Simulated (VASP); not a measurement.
VASP 6.6.1 run: LiH

INCAR

```
LCHARG = .FALSE.
NELM = 93
LREAL = .FALSE.
EDIFF = 1E-7
LASPH = .TRUE.
ISIF = 2
ISMEAR = -1
NBANDS = 9
PREC = Accurate
NSW = 0
SIGMA = 0.02
GGA = PE
IBRION = -1
ENCUT = 520
LWAVE = .FALSE.
```

KPOINTS

```
KPOINTS created by Atomic Simulation Environment
0
Gamma
1 1 1
0 0 0
```

POSCAR

```
Li H
 1.0000000000000000
     0.0000000000000000    2.0029948411000000    2.0029948411000000
     2.0029948411000000    0.0000000000000000    2.0029948411000000
     2.0029948411000000    2.0029948411000000    0.0000000000000000
 Li  H
   1   1
Cartesian
  0.0000000000000000  0.0000000000000000  0.0000000000000000
  2.0029948411000000  2.0029948411000000  2.0029948411000000
```

The recommended PBE PAW datasets give the neutral cell 4 valence electrons.

Command

```
mpirun -np 1 vasp_std
```

OSZICAR

```
N       E                     dE             d eps       ncg     rms          rms(c)
DAV:   1    -0.105714898604E+02   -0.10571E+02   -0.19688E+03    18   0.385E+02
DAV:   2    -0.123074450821E+02   -0.17360E+01   -0.17259E+01    26   0.341E+01
DAV:   3    -0.123108352698E+02   -0.33902E-02   -0.33900E-02    20   0.155E+00
DAV:   4    -0.123108717943E+02   -0.36524E-04   -0.36524E-04    20   0.175E-01
DAV:   5    -0.123108724468E+02   -0.65248E-06   -0.65249E-06    19   0.203E-02    0.231E+00
DAV:   6    -0.123114947005E+02   -0.62225E-03   -0.14830E-02    18   0.404E-01    0.144E+00
DAV:   7    -0.123182727660E+02   -0.67781E-02   -0.22895E-02    18   0.590E-01    0.163E-01
DAV:   8    -0.123182903830E+02   -0.17617E-04   -0.53283E-04    18   0.160E-01    0.238E-02
DAV:   9    -0.123182879410E+02    0.24420E-05   -0.91744E-06    20   0.180E-02    0.388E-03
DAV:  10    -0.123182885251E+02   -0.58414E-06   -0.37171E-07    33   0.482E-03    0.127E-03
DAV:  11    -0.123182885382E+02   -0.13095E-07   -0.34134E-08    17   0.143E-03
   1 F= -.12318289E+02 E0= -.12318289E+02  d E =-.906534E-12
```

Standard output (part)

```
POSCAR found type information on POSCAR LiH
 POSCAR found :  2 types and       2 ions
 LDA part: xc-table for (Slater+PW92), standard interpolation
 POSCAR, INCAR and KPOINTS ok, starting setup
 WAVECAR not read
 entering main loop
```

It converged. Results: gap between bands v and c on the k mesh 21.19 eV; least direct gap on the k mesh 21.19 eV; pressure -35.4 GPa. Band v is the last that the valence electrons fill when counted band by band, and c is the next.

Problem. Find the fault in these files.

Solution. One k point for a small cell. On sound settings PBE gives a gap of 2.98 eV on its mesh and a pressure of -0.2 GPa for the intended cell. This run's energy (σ→0) differs from it by -3096 meV an atom.

Run time: the VASP run behind this (2 atoms in its input) took 1.7 s of wall time on one MPI rank of Intel Xeon Platinum 8488C. The host was shared with other jobs, which can slow a run.
